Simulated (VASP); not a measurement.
Data:

```yaml
crystal:
  lattice:
    - [-1.91111, 1.91111, 4.28067]
    - [1.91111, -1.91111, 4.28067]
    - [1.91111, 1.91111, -4.28067]
  atoms:
    - { symbol: Ti, position: [0.00035, 0.97142, 0.97337] }
    - { symbol: Al, position: [0.50464, 0.51388, 0.00506] }
    - { symbol: Al, position: [0.74805, 0.25992, 0.52275] }
    - { symbol: Al, position: [0.24697, 0.75479, 0.49883] }
```

Computed with PBE GGA, VASP's PBE PAW potentials (set 64) (plane waves; VASP). Settings: 300 eV cut-off, 8×8×10 Γ-centred mesh, first-order Methfessel-Paxton smearing of 0.10 eV, potentials Ti_sv Al.

At this cut-off the stress carries a Pulay error, which pulls relaxed volumes low.

Question: Predict the energy per atom (σ→0), pressure, largest force.

Answer: 
```
Property                        Value
---------------------  --------------
energy per atom (σ→0)  -5.126 eV/atom
pressure                     2.79 GPa
largest force              1.398 eV/Å
```

The absolute energy has meaning only against runs of the same code, potentials and settings.

The structure comes from a computed database's TiAl3 entry; how it stands against other phases isn't given here. The cell was not relaxed at this level, atoms are displaced from their ideal sites. The electron count is odd and the run is not spin-polarised, which forces a metal.
